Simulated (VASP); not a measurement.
These are PBEsol GGA, VASP's PBE PAW potentials (set 64) (plane waves; VASP) values and carry that method's errors. For the alloy's cell: Settings: 400 eV cut-off, 15×15×4 Γ-centred mesh, tetrahedra with Blöchl corrections, potentials Rh_pv Au.

```
end member  E (eV/atom)  V (Å³/atom)  gap (eV)
----------  -----------  -----------  --------
Au (fcc)        -3.9238        16.99      0.00
Rh (fcc)        -8.1373        13.45      0.00
```

An ordered cell with a fraction 0.25 of the second end member relaxes to

```
Au3Rh
1.0
    0.00000     1.99511     1.99511
    1.99511     0.00000     1.99511
    8.04962     8.04962    -0.06918
Rh Au
1 3
Cartesian
  0.00000   0.00000   0.00000
  1.96746   1.96746   0.02765
  4.02481   4.02481  -0.03459
  8.07727   8.07727   3.89339
```

Unless said otherwise, spin-orbit coupling is left out, though it shifts the bands of the heavy elements here.

Task: Estimate the mixing energy, the deviation from a linear volume and the gap.

Result: Its energy is -4.8660 eV/atom, so the mixing energy is 111 meV/atom. The volume of 16.09 Å³/atom lies -0.1 % from the linear mean. The cell is without a gap at this level.
